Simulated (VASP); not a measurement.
All values below come from revTPSS meta-GGA, VASP's PBE PAW potentials (set 64) (plane waves; VASP).

VASP input:

KPOINTS_OPT:
```
k-points along high-symmetry lines
10
Line-mode
Reciprocal
  0.000000   0.000000   0.000000 ! GAMMA
  0.500000   0.000000   0.500000 ! X

  0.500000   0.000000   0.500000 ! X
  0.625000   0.250000   0.625000 ! U

  0.375000   0.375000   0.750000 ! K
  0.000000   0.000000   0.000000 ! GAMMA

  0.000000   0.000000   0.000000 ! GAMMA
  0.500000   0.500000   0.500000 ! L

  0.500000   0.500000   0.500000 ! L
  0.500000   0.250000   0.750000 ! W

  0.500000   0.250000   0.750000 ! W
  0.500000   0.000000   0.500000 ! X
```

**INCAR**
```
SYSTEM = Yb
PREC = Accurate; ENCUT = 520; LREAL = F
LASPH = T
EDIFF = 1E-7; NELM = 100; ALGO = Normal
LMAXMIX = 6; LMIXTAU = T
ISMEAR = -5
METAGGA = RTPSS
ISIF = 2
LWAVE = F; LCHARG = F; LORBIT = 11
NEDOS = 601
```

File KPOINTS:
```
Automatic mesh
0
Gamma
10 10 10
0 0 0
```

### POSCAR
```
Yb
1
    0.0000000000     2.6589750563     2.6589750563
    2.6589750563     0.0000000000     2.6589750563
    2.6589750563     2.6589750563     0.0000000000
Yb
1
Direct
  0.0000000000   0.0000000000   0.0000000000
```

POTCAR, in this order: Yb_2 (PBE.64 set). Program: vasp_std.

What VASP printed:

### OSZICAR
```
       N       E                     dE             d eps       ncg     rms          rms(c)
DAV:   1     0.400227762329E+02    0.40023E+02   -0.45583E+03   760   0.905E+02
DAV:   2     0.354300565666E+02   -0.45927E+01   -0.45921E+01   920   0.535E+01
DAV:   3     0.354004677209E+02   -0.29589E-01   -0.29589E-01  1056   0.497E+00
DAV:   4     0.354003782238E+02   -0.89497E-04   -0.89497E-04  1032   0.220E-01
DAV:   5     0.354003780830E+02   -0.14082E-06   -0.14082E-06  1048   0.728E-03    0.848E+00
DAV:   6     0.342257516395E+02   -0.11746E+01   -0.67676E-01   776   0.538E+00    0.501E+00
DAV:   7     0.343345554984E+02    0.10880E+00   -0.48208E-01   752   0.110E+01    0.558E-01
DAV:   8     0.342259433403E+02   -0.10861E+00   -0.47608E-01   752   0.839E+00    0.398E-01
DAV:   9     0.342213145444E+02   -0.46288E-02   -0.51225E-03   984   0.697E-01    0.177E-01
DAV:  10     0.342230891790E+02    0.17746E-02   -0.23187E-03   752   0.315E-01    0.452E-02
DAV:  11     0.342218756912E+02   -0.12135E-02   -0.24027E-03   824   0.324E-01    0.122E-01
DAV:  12     0.342208735993E+02   -0.10021E-02   -0.45233E-04   776   0.178E-01    0.119E-02
DAV:  13     0.342208754795E+02    0.18802E-05   -0.66739E-06  1064   0.277E-02    0.628E-03
DAV:  14     0.342208576805E+02   -0.17799E-04   -0.55840E-06   800   0.225E-02    0.332E-03
DAV:  15     0.342207913021E+02   -0.66378E-04   -0.24560E-05   752   0.232E-02    0.367E-03
DAV:  16     0.342207875219E+02   -0.37802E-05   -0.46511E-07   960   0.379E-03    0.347E-03
DAV:  17     0.342207882978E+02    0.77585E-06   -0.14987E-08   416   0.748E-04    0.265E-03
DAV:  18     0.342207892352E+02    0.93738E-06   -0.42091E-08   384   0.164E-03    0.391E-04
DAV:  19     0.342207895439E+02    0.30869E-06   -0.58450E-09   376   0.699E-04    0.262E-04
DAV:  20     0.342207894485E+02   -0.95320E-07   -0.18303E-09   376   0.347E-04
   1 F= 0.34220789E+02 E0= 0.34220789E+02  d E =0.000000E+00
       N       E                     dE             ncg
       N       E                     dE             ncg
```

**OUTCAR**
```
------------------------ aborting loop because EDIFF is reached ----------------------------------------
  FORCE on cell =-STRESS in cart. coord.  units (eV):
  Direction    XX          YY          ZZ          XY          YZ          ZX
  --------------------------------------------------------------------------------------
  Total       -0.0062970     -0.0062970     -0.0062970      0.0000000     -0.0000000     -0.0000000
  in kB       -0.2683306     -0.2683306     -0.2683306      0.0000000     -0.0000000     -0.0000000
  external PRESSURE =      -0.2683306 kB  Pullay stress =       0.0000000 kB
  volume of cell :       37.60
      direct lattice vectors                 reciprocal lattice vectors
     0.000000000  2.658975056  2.658975056    -0.188042381  0.188042381  0.188042381
     2.658975056  0.000000000  2.658975056     0.188042381 -0.188042381  0.188042381
     2.658975056  2.658975056  0.000000000     0.188042381  0.188042381 -0.188042381
 POSITION                                       TOTAL-FORCE (eV/Angst)
 -----------------------------------------------------------------------------------
      0.00000      0.00000      0.00000         0.000000      0.000000     -0.000000
 -----------------------------------------------------------------------------------
    total drift:                               -0.000000     -0.000000     -0.000000
  FREE ENERGIE OF THE ION-ELECTRON SYSTEM (eV)
  ---------------------------------------------------
  free  energy   TOTEN  =        34.2207894485 eV

  energy  without entropy=       34.2207894485  energy(sigma->0) =       34.22078945

 total charge

# of ion       s       p       d       tot
------------------------------------------
    1        0.476   6.259   0.321   7.056
```
(Selected blocks of OUTCAR.)

### OUTCAR
```
 val. band max:        1.5538988817   @ k =  -0.3000   0.4000   0.2000

 cond. band min:       1.5515806474   @ k =  -0.4000   0.3000   0.0000


 Fermi energy:         1.5535069749

 k-point     1 :       0.0000    0.0000    0.0000
  band No.  band energies     occupation
      1     -21.6324      2.00000
      2     -21.6324      2.00000
      3     -21.6324      2.00000
      4      -3.4514      2.00000
      5       4.7363      0.00000
      6       4.7363      0.00000
      7       4.7363      0.00000
      8       6.9215      0.00000

 k-point     2 :       0.1000    0.0000    0.0000
  band No.  band energies     occupation
      1     -21.6639      2.00000
      2     -21.6366      2.00000
      3     -21.6366      2.00000
      4      -3.2280      2.00000
      5       4.3729      0.00000
      6       4.8411      0.00000
      7       4.8411      0.00000
      8       6.7606      0.00000

 k-point     3 :       0.2000    0.0000    0.0000
  band No.  band energies     occupation
      1     -21.7451      2.00000
      2     -21.6475      2.00000
      3     -21.6475      2.00000
      4      -2.5930      2.00000
      5       3.6116      0.00000
      6       4.9826      0.00000
      7       4.9826      0.00000
      8       6.6397      0.00000

 k-point     4 :       0.3000    0.0000    0.0000
  band No.  band energies     occupation
      1     -21.8433      2.00000
      2     -21.6609      2.00000
      3     -21.6609      2.00000
      4      -1.6587      2.00000
      5       2.8270      0.00000
      6       4.8341      0.00000
      7       4.8341      0.00000
      8       7.1246      0.00000

 k-point     5 :       0.4000    0.0000    0.0000
  band No.  band energies     occupation
      1     -21.9210      2.00000
      2     -21.6717      2.00000
      3     -21.6716      2.00000
      4      -0.6563      2.00000
      5       2.1475      0.00000
      6       4.5914      0.00000
      7       4.5914      0.00000
...
```

The filled 4f shell of divalent Yb is frozen in the core of the potential, so the 4f levels are missing from the bands. For a metal the tetrahedron method with Blöchl corrections gives inexact stress and forces.

The crystal is elemental Yb in the fcc structure, run without spin polarisation. It was relaxed first, which changed the volume by -9 %.
